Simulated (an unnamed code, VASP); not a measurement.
# Si36O65 (amorphous SiO1.8) in two plane-wave programs, part 2 of 2

One calculation is typed for both programs; each brings its own data sets. How far apart do they land? Of the first pair: The structure shown is the start of the unnamed-code relaxation below; VASP solves that cell, so the two are compared at the walk's first step.

VASP 6.6.1 and the unnamed code.

So far. Step 3 (VASP: single point, PBE, start cell, pair 1): The run ends at a pressure of 3.47 GPa, with forces up to 8.9 eV/Å.

## (6) VASP: single point, PBE, relaxed cell, pair 2

Level of this step: PBE; plane waves and PAW (Si, O) (VASP).

The same cell, functional, mesh and smearing now go to VASP, with its own data sets.

Contents of INCAR:

```
SYSTEM = Si36O65
PREC = Accurate
ENCUT = 600
EDIFF = 1E-06
NELM = 120
ISMEAR = 0
SIGMA = 0.05
LREAL = Auto
ALGO = Normal
GGA = PE
NBANDS = 344
LORBIT = 11
LWAVE = .FALSE.
LCHARG = .FALSE.
ISIF = 2
LASPH = .TRUE.
GGA_COMPAT = .FALSE.
EFERMI = MIDGAP
NCORE = 2
```

Contents of POSCAR:

```
Si36O65
1.0
   11.4421130000     -0.4708220000      0.2483090000
   -0.4708220000     11.8694430000      0.2225770000
    0.2483090000      0.2225770000     11.5235420000
Si O
36 65
Direct
    0.2901200000      0.4754000000      0.6645700000
    0.4232800000      0.3431100000      0.2822700000
    0.2255000000      0.9677500000      0.4676200000
    0.5023800000      0.4298300000      0.8230800000
    0.5927100000      0.1952300000      0.9220100000
    0.9821000000      0.8262300000      0.4673600000
    0.8645200000      0.5369500000      0.1060900000
    0.6137900000      0.7938500000      0.7899900000
    0.8263800000      0.4031600000      0.3387200000
    0.5104000000      0.5614200000      0.4009700000
    0.8404700000      0.1588400000      0.2299600000
    0.5913200000      0.3219500000      0.4847100000
    0.4810000000      0.0135700000      0.7618300000
    0.5628900000      0.1529300000      0.1833000000
    0.0900100000      0.2260900000      0.8291600000
    0.8588700000      0.0134800000      0.5878400000
    0.8335800000      0.8899200000      0.2740000000
    0.6369700000      0.5895200000      0.6334600000
    0.0768700000      0.2588300000      0.0920700000
    0.2120600000      0.0031100000      0.7403100000
    0.8500900000      0.1567600000      0.9556100000
    0.8436300000      0.5187200000      0.8476400000
    0.1169100000      0.5241200000      0.1006500000
    0.6396900000      0.7641700000      0.2607800000
    0.9662700000      0.2292200000      0.4653400000
    0.3587600000      0.5680800000      0.2028000000
    0.2129300000      0.6338400000      0.8645800000
    0.1835600000      0.1932800000      0.3263800000
    0.4760000000      0.9380900000      0.3462500000
    0.5990800000      0.0725700000      0.5250400000
[... 65 atom lines left out ...]
    0.9620100000      0.6914600000      0.4938900000
    0.3897400000      0.5931600000      0.3391500000
    0.8777500000      0.2605100000      0.3409900000
    0.5688100000      0.7142000000      0.9043500000
    0.4407800000      0.6441200000      0.1054500000
    0.8485200000      0.8651400000      0.1356400000
```

Contents of KPOINTS:

```
Automatic mesh
0
Gamma
1 1 1
0 0 0
```

The projector-augmented-wave data sets are Si and O (PBE family, release 64).

Launch:

```bash
> mpirun -np 8 vasp_gam
```

Output:

```text
[... set-up lines as in an earlier step ...]
 entering main loop
       N       E                     dE             d eps       ncg     rms          rms(c)
DAV:   1     0.523685255100E+04    0.52369E+04   -0.33095E+05   696   0.167E+03
DAV:   2    -0.367353016658E+03   -0.56042E+04   -0.54148E+04   856   0.379E+02
DAV:   3    -0.862665993912E+03   -0.49531E+03   -0.49195E+03   832   0.120E+02
DAV:   4    -0.873551651244E+03   -0.10886E+02   -0.10844E+02   824   0.191E+01
[...]
DAV:  19    -0.769064923378E+03    0.81067E-06   -0.12423E-05   792   0.733E-03    0.118E-02
DAV:  20    -0.769064922325E+03    0.10530E-05   -0.21795E-06   576   0.318E-03    0.618E-03
DAV:  21    -0.769064921790E+03    0.53416E-06   -0.38511E-06   696   0.483E-03
   1 F= -.76906492E+03 E0= -.76906492E+03  d E =-.755774E-17
```

Parts of OUTCAR (step 6):

```text
  Total       -1.5237111     -1.2276674     -0.8805782     -0.4480844      0.0847576     -0.0361747
  in kB       -1.5637801     -1.2599514     -0.9037347     -0.4598677      0.0869865     -0.0371260
  external PRESSURE =      -1.2424887 kB  Pullay stress =       0.0000000 kB

 POSITION                                       TOTAL-FORCE (eV/Angst)
 -----------------------------------------------------------------------------------
      3.26078      5.65406      7.83605        -0.022513     -0.020537     -0.032033
      4.75176      3.93606      3.43422         0.001304     -0.032230     -0.006457
      2.24067     11.48456      5.66003         0.009390     -0.013688     -0.030804
      5.75029      5.04851      9.70521         0.013458     -0.065536      0.021238
      6.91888      2.24343     10.81545        -0.004535      0.016718     -0.019115
     10.96434      9.44852      5.81341         0.038822     -0.053041      0.018864
      9.66547      5.98988      1.55671        -0.005122     -0.038640      0.011298
      6.84545      9.30941      9.43259         0.010018      0.010155     -0.012651
      9.34982      4.47160      4.19819         0.004435     -0.018415     -0.007294
[...]
10.89451     10.12339     10.45424         0.037925     -0.020659      0.004052
      6.86305      7.27080      4.06399         0.019588      0.017374     -0.016250
     11.18447      6.48344      1.92586        -0.018385      0.000737      0.003048
      1.77005      6.53029     11.27010         0.011638      0.017923     -0.012709
[...]
-----------------------------------------------------------------------------------
    total drift:                               -0.011245      0.004973      0.029844

  FREE ENERGIE OF THE ION-ELECTRON SYSTEM (eV)
  ---------------------------------------------------
  free  energy   TOTEN  =      -769.0649217904 eV

  energy  without entropy=     -769.0649217904  energy(sigma->0) =     -769.06492179

[... 1 part as in an earlier step ...]

[... 2 further parts left out ...]
[key lines of the parts left out:]
E-fermi :   3.9921
```

The run ends at a pressure of -0.12 GPa, with forces up to 0.18 eV/Å.

## (7) Differences

What differs besides the data sets and the points named for the pairs above, as far as they apply: the cutoff is 420 eV in the unnamed code and 600 eV in VASP (PREC = Accurate, projectors in real space). Total energies have different zeros and are not compared.

The two programs side by side:

```
              quantity  unnamed  VASP  difference
        pressure (GPa)    0.00  -0.12       +0.12
gap on the k mesh (eV)   0.620  0.605      +0.015
```

Forces on 7 of the 101 atoms, those with the largest forces and the largest differences (eV/Å; atoms numbered as in POSCAR):

```
atom        unnamed x, y, z          VASP x, y, z
 Si4   -0.005, 0.004, 0.008  0.013, -0.066, 0.021
 Si6    0.001, 0.001, 0.006  0.039, -0.053, 0.019
Si11  -0.003, 0.000, -0.005  0.008, 0.062, -0.017
Si12    0.007, 0.004, 0.001  0.045, 0.014, -0.157
 O42    0.002, 0.001, 0.004  -0.030, 0.040, 0.171
 O53   0.007, -0.002, 0.005  0.009, -0.091, 0.027
 O86  -0.006, -0.001, 0.013  -0.037, 0.059, 0.001
```

The forces differ by 23 meV/Å r.m.s., where the r.m.s. force is 0.005 eV/Å in the unnamed code and 0.024 eV/Å in VASP: the atoms lie near their places of rest in the unnamed code, so a percentage would say little (all taken over all components). A gap on the mesh is an upper bound, since the band edges may lie between its points.

## (8) Outcome

```yaml
r_m_s_force_difference_single_point_pbe_start_cell_pair_1: 1.1 % of the r.m.s. force
r_m_s_force_difference_single_point_pbe_relaxed_cell_pair_2: 23 meV/Å
```

**Reading.** The r.m.s. force difference is 23 meV/Å (single point, PBE, relaxed cell, pair 2), beyond the 12 meV/Å picked in this series as the mark of a large difference. What causes the difference of the single point, PBE, relaxed cell, pair 2 pair stays open here. Such differences can come from data sets, numerical settings and the points named under the comparisons, not from the functional's error against experiment.

[Lines on the potential files, build, host, timing and source positions are cut from VASP's logs without a mark.]

[Logs are printed without paths, hosts, clocks, repeated set-up lines and the standing remarks that a program may print on its own settings, such as how far it seeks lower states.]

[Hosts, paths, dates, database ids (printed as entryN), source tags and the programs' standing remarks are cut or masked in the printed files.]

[VASP runs that did not converge can be left out without a line of their own.]
